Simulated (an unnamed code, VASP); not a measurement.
# Cross-check of VO2 (rutile prototype) between VASP and the unnamed code, part 2 of 2

One calculation is typed for both programs; each brings its own data sets and cutoff. How far apart do they land? The start cell is built, not measured: As first built, before any earlier steps moved the atoms (in the runner's words): rutile prototype, lattice typed by the model. The structure shown is the end of the unnamed-code relaxation below.

VASP 6.6.1 and the unnamed code.

So far: Starting point; the unnamed code: relaxation, PBEsol.

### Step 3. VASP: single point, PBEsol

Level of this step: PBEsol, spin-polarised from a ferromagnetic start; plane waves and PAW (V_sv, O) (VASP).

The same cell, functional, mesh and smearing now go to VASP, with its own data sets and cutoff.

Lines of VASP's logs that name or quote its potential files are left out.

File INCAR:

```
SYSTEM = VO2
PREC = Accurate
ENCUT = 520
EDIFF = 1E-06
NELM = 100
ISMEAR = -1
SIGMA = 0.05
LREAL = .FALSE.
ALGO = Normal
GGA = PS
NBANDS = 35
ISPIN = 2
MAGMOM = 0.78 0.78 -0.03 -0.03 -0.03 -0.03
LASPH = .TRUE.
LMAXMIX = 4
LORBIT = 11
LWAVE = .FALSE.
LCHARG = .FALSE.
KPAR = 2
ISIF = 2
```

File POSCAR:

```
VO2
1.0
    4.5373025958      0.0000000000      0.0000000000
    0.0000000000      4.5373025958      0.0000000000
    0.0000000000      0.0000000000      2.8006703400
V O
2 4
Direct
    0.0000000000      0.0000000000      0.0000000000
    0.5000000000      0.5000000000      0.5000000000
    0.2989608956      0.2989608956      0.0000000000
    0.7010391044      0.7010391044      0.0000000000
    0.2010391044      0.7989608956      0.5000000000
    0.7989608956      0.2010391044      0.5000000000
```

File KPOINTS:

```
Automatic mesh
0
Gamma
5 5 8
0 0 0
```

Potentials, in the order of the species: V_sv and O (PBE family, release 64).

On the command line:

```sh
$ mpirun -np 2 vasp_std
```

Numbers of over 12 decimals in the logs are rounded to 6 here.

Output:

```text
[banner, memory and clock lines left out]
running    2 mpi-ranks, on    1 nodes
 distrk:  each k-point on    1 cores,    2 groups
 distr:  one band on    1 cores,    1 groups

 POSCAR found type information on POSCAR V O
 POSCAR found :  2 types and       6 ions
|                                                                             |
|               ----> ADVICE to this user running VASP <----                  |
|                                                                             |
|     You enforced a specific xc type in the INCAR file but a different       |
|     [... a line on the potential file left out ...]
|     I HOPE YOU KNOW WHAT YOU ARE DOING!                                     |
|                                                                             |

 LDA part: xc-table for (Slater+PW92), standard interpolation
 POSCAR, INCAR and KPOINTS ok, starting setup
 FFT: planning ... GRIDC
 FFT: planning ... GRID_SOFT
 FFT: planning ... GRID
 WAVECAR not read
 entering main loop
       N       E                     dE             d eps       ncg     rms          rms(c)
DAV:   1     0.628721183465E+03    0.62872E+03   -0.27274E+04  4224   0.156E+03
DAV:   2    -0.159726366494E+02   -0.64469E+03   -0.60499E+03  4427   0.489E+02
DAV:   3    -0.695850976011E+02   -0.53612E+02   -0.52633E+02  4513   0.149E+02
DAV:   4    -0.705542747504E+02   -0.96918E+00   -0.96672E+00  4818   0.204E+01
DAV:   5    -0.705647066828E+02   -0.10432E-01   -0.10426E-01  4748   0.217E+00    0.516E+01
DAV:   6    -0.583892069000E+02    0.12175E+02   -0.63301E+01  5075   0.796E+01    0.223E+01
DAV:   7    -0.567012541359E+02    0.16880E+01   -0.30613E+01  4526   0.645E+01    0.238E+01
DAV:   8    -0.546281672111E+02    0.20731E+01   -0.34698E+00  4278   0.211E+01    0.386E+00
DAV:   9    -0.546060960362E+02    0.22071E-01   -0.29979E-01  4658   0.447E+00    0.180E+00
DAV:  10    -0.546282454522E+02   -0.22149E-01   -0.35815E-02  4396   0.150E+00    0.170E+00
DAV:  11    -0.546488002645E+02   -0.20555E-01   -0.10408E-02  4925   0.101E+00    0.858E-01
DAV:  12    -0.546461563640E+02    0.26439E-02   -0.11284E-02  4758   0.945E-01    0.433E-01
DAV:  13    -0.546457532285E+02    0.40314E-03   -0.18431E-03  4353   0.382E-01    0.281E-01
DAV:  14    -0.546457394989E+02    0.13730E-04   -0.48188E-04  4398   0.189E-01    0.990E-02
DAV:  15    -0.546457575051E+02   -0.18006E-04   -0.10205E-04  4638   0.781E-02    0.173E-02
DAV:  16    -0.546457573714E+02    0.13375E-06   -0.80900E-06  4389   0.206E-02
   1 F= -.54645757E+02 E0= -.54631817E+02  d E =-.278811E-01  mag=     1.9433
```

Parts of OUTCAR (step 3):

```text
ion  position               nearest neighbor table
   1  0.000  0.000  0.000-   5 1.90   6 1.90   5 1.90   6 1.90   3 1.92   4 1.92
   2  0.500  0.500  0.500-   3 1.90   4 1.90   3 1.90   4 1.90   5 1.92   6 1.92
   3  0.299  0.299  0.000-   2 1.90   2 1.90   1 1.92
   4  0.701  0.701  0.000-   2 1.90   2 1.90   1 1.92
   5  0.201  0.799  0.500-   1 1.90   1 1.90   2 1.92
   6  0.799  0.201  0.500-   1 1.90   1 1.90   2 1.92

  LATTYP: Found a simple tetragonal cell.
 ALAT       =     4.5373025958
 C/A-ratio  =     0.6172544768

 Subroutine GETGRP returns: Found 16 space group operations
 (whereof  8 operations were pure point group operations)

The static configuration has the point symmetry D_2h.
 The point group associated with its full space group is D_4h.

 Found     30 irreducible k-points:

   k-points           NKPTS =     30   k-points in BZ     NKDIM =     30   number of bands    NBANDS=     35

   dimension x,y,z NGX =    36 NGY =   36 NGZ =   24
   dimension x,y,z NGXF=    72 NGYF=   72 NGZF=   48

   ENCUT  =  520.0 eV  38.22 Ry    6.18 a.u.   8.44  8.44  5.21*2*pi/ulx,y,z

   NELECT =      50.0000    total number of electrons

 k-points in reciprocal lattice and weights: Automatic mesh
   0.00000000  0.00000000  0.00000000       0.005
   0.20000000  0.00000000  0.00000000       0.020
   0.40000000  0.00000000  0.00000000       0.020
   0.20000000  0.20000000  0.00000000       0.020
   0.40000000  0.20000000  0.00000000       0.040
   0.40000000  0.40000000  0.00000000       0.020
   0.00000000  0.00000000  0.12500000       0.010
   0.20000000  0.00000000  0.12500000       0.040
   0.40000000  0.00000000  0.12500000       0.040
[...]
0.40000000  0.20000000  0.50000000       0.040
   0.40000000  0.40000000  0.50000000       0.020

 average (electrostatic) potential at core
       1 -75.1117       2 -75.1117       3 -69.3334       4 -69.3334       5 -69.3334
       6 -69.3334

 E-fermi :   6.5305

 spin component 1
 k-point     1 :       0.0000    0.0000    0.0000
  band No.  band energies     occupation
    ...
     25       5.4586      1.00000
     26       5.6516      1.00000
     27       6.2254      0.99777
     28       6.2254      0.99777
     29       6.2770      0.99376
     30       8.4546      0.00000
     31       8.5521      0.00000
     32      10.6961      0.00000
     33      10.6961      0.00000
     34      11.8999      0.00000
    ...

 k-point     2 :       0.2000    0.0000    0.0000
  band No.  band energies     occupation
    ...
     23       4.1403      1.00000
     24       4.8453      1.00000
     25       5.7293      1.00000
     26       5.9980      0.99998
     27       6.4197      0.90167
     28       6.5325      0.48998
     29       6.6215      0.13955
     30       8.3590      0.00000
     31       8.8109      0.00000
     32      10.5646      0.00000
    ...

 k-point     3 :       0.4000    0.0000    0.0000
  band No.  band energies     occupation
    ...
     22       3.4597      1.00000
     23       4.0562      1.00000
     24       4.4295      1.00000
     25       6.0828      0.99987
     26       6.2188      0.99804
     27       6.7879      0.00578
     28       6.8834      0.00086
     29       7.2440      0.00000
     30       7.8695      0.00000
     31       9.7446      0.00000
    ...

 k-point     4 :       0.2000    0.2000    0.0000
  band No.  band energies     occupation
    ...
     23       3.9587      1.00000
     24       4.7507      1.00000
     25       5.5094      1.00000
     26       6.1928      0.99884
     27       6.2322      0.99744
     28       6.8475      0.00176
     29       6.9498      0.00023
     30       8.2676      0.00000
     31       9.0311      0.00000
     32      10.3772      0.00000
    ...

 k-point     5 :       0.4000    0.2000    0.0000
  band No.  band energies     occupation
    ...
     23       3.6133      1.00000
     24       4.1797      1.00000
     25       5.8075      1.00000
     26       6.1502      0.99950
     27       6.4731      0.75906
     28       6.8408      0.00201
     29       7.4885      0.00000
     30       7.9600      0.00000
     31       9.7167      0.00000
     32      10.3755      0.00000
    ...

 k-point     6 :       0.4000    0.4000    0.0000
  band No.  band energies     occupation
    ...
     24       3.8363      1.00000
     25       5.4781      1.00000
     26       5.7940      1.00000
     27       6.2437      0.99678
     28       6.4804      0.73141
     29       7.8478      0.00000
     30       8.0142      0.00000
     31       9.8231      0.00000
     32      10.1674      0.00000
     33      10.5717      0.00000
    ...

  Total        0.1934338      0.1934338      0.3100120     -0.0000000      0.0000000      0.0000000
  in kB        5.3750858      5.3750858      8.6145292     -0.0000000      0.0000000      0.0000000
  external PRESSURE =       6.4549002 kB  Pullay stress =       0.0000000 kB

  energy-cutoff  :      520.00
  volume of cell :       57.66
      direct lattice vectors                 reciprocal lattice vectors
     4.537302596  0.000000000  0.000000000     0.220395263  0.000000000  0.000000000
     0.000000000  4.537302596  0.000000000     0.000000000  0.220395263  0.000000000
     0.000000000  0.000000000  2.800670340     0.000000000  0.000000000  0.357057375

 POSITION                                       TOTAL-FORCE (eV/Angst)
 -----------------------------------------------------------------------------------
      0.00000      0.00000      0.00000         0.000000     -0.000000      0.000000
      2.26865      2.26865      1.40034         0.000000     -0.000000      0.000000
      1.35648      1.35648      0.00000        -0.018447     -0.018447      0.000000
      3.18083      3.18083      0.00000         0.018447      0.018447     -0.000000
      0.91218      3.62513      1.40034         0.018447     -0.018447      0.000000
      3.62513      0.91218      1.40034        -0.018447      0.018447     -0.000000
 -----------------------------------------------------------------------------------
    total drift:                                0.000000      0.000000      0.000000

  FREE ENERGIE OF THE ION-ELECTRON SYSTEM (eV)
  ---------------------------------------------------
  free  energy   TOTEN  =       -54.6457573714 eV

  energy  without entropy=      -54.6178762656  energy(sigma->0) =      -54.63181682

 total charge
# of ion       s       p       d       tot
------------------------------------------
    1        2.297   6.365   2.962  11.624
    2        2.297   6.365   2.962  11.624
    3        1.569   3.471   0.000   5.039
    4        1.569   3.471   0.000   5.039
    5        1.569   3.471   0.000   5.039
    6        1.569   3.471   0.000   5.039
--------------------------------------------------
tot         10.867  26.614   5.925  43.406

 magnetization (x)
# of ion       s       p       d       tot
------------------------------------------
    1        0.012   0.012   0.970   0.995
    2        0.012   0.012   0.970   0.995
    3       -0.002  -0.039   0.000  -0.041
    4       -0.002  -0.039   0.000  -0.041
    5       -0.002  -0.039   0.000  -0.041
    6       -0.002  -0.039   0.000  -0.041
--------------------------------------------------
tot          0.017  -0.133   1.940   1.824

[... 6 further parts left out ...]
```

Oxides and halides of V are often magnetic insulators, and a metal at this level, without U or exact exchange, may be an artefact.

### Step 4. Comparison

Known differences besides the potentials themselves: VASP starts from the moments at which the unnamed code ended; the cutoff is 420 eV in the unnamed code and 520 eV in VASP; the unnamed code makes its cores anew for this functional, VASP keeps those of its PBE data sets; the unnamed code's pressure holds a Pulay correction, VASP's none; site moments are counted in spheres of each program's own size. Total energies have different zeros and are not compared.

Compared:

```csv
quantity,unnamed code,VASP,difference
pressure (GPa),-0.01,0.65,-0.65
total moment (μB),1.95,1.94,0.00
moment on V1 (μB),0.78,0.99,-0.21
moment on V2 (μB),0.78,0.99,-0.21
```

At this near-relaxed geometry the largest component of a force difference is 19 meV/Å.

### Step 5. What the set-up changes

Further runs change the set-up of one program: the unnamed code's method, potentials or start, or VASP's data sets, cutoff or form of LDA. The table gives the unnamed code less VASP for each quantity, since a change that brings one quantity closer may part another.

```
                                                            run  r.m.s. force difference (meV/Å)  pressure (GPa)  total moment (μB)
                                                       as above                               12           -0.65             0.0031
VASP with the data sets V_sv_GW and O_GW and a cutoff of 670 eV                              2.6            0.72             0.0012
   VASP with the data sets V_sv and O_h and a cutoff of 1230 eV                              6.7           -0.59             3.8e-4
```

### Step 6. Summary of results

```yaml
r_m_s_force_difference_single_point_pbesol: 12 meV/Å
difference_in_pressure_single_point_pbesol: -0.65 GPa
```

What this shows: The r.m.s. force difference is 12 meV/Å (single point, PBEsol), at about the 12 meV/Å picked in this series as the mark of a large difference. Single point, PBEsol, VASP with the data sets V_sv_GW and O_GW and a cutoff of 670 eV: r.m.s. force difference goes from 12 to 2.6 meV/Å; the difference in pressure goes from -0.65 to 0.72 GPa; the difference in total moment goes from 0.0031 to 0.0012 μB. Single point, PBEsol, VASP with the data sets V_sv and O_h and a cutoff of 1230 eV: r.m.s. force difference goes from 12 to 6.7 meV/Å; the difference in total moment goes from 0.0031 to 3.8e-4 μB. Such differences can come from data sets, numerical settings and the points named under the comparisons, not from the functional's error against experiment.

[Lines on the potential files, build, host, timing and source positions are cut from VASP's logs without a mark.]

[Logs are printed without paths, hosts, clocks, repeated set-up lines and the standing remarks that a program may print on its own settings, such as how far it seeks lower states.]

[Hosts, paths, dates, database ids (printed as entryN), source tags and the programs' standing remarks are cut or masked in the printed files.]
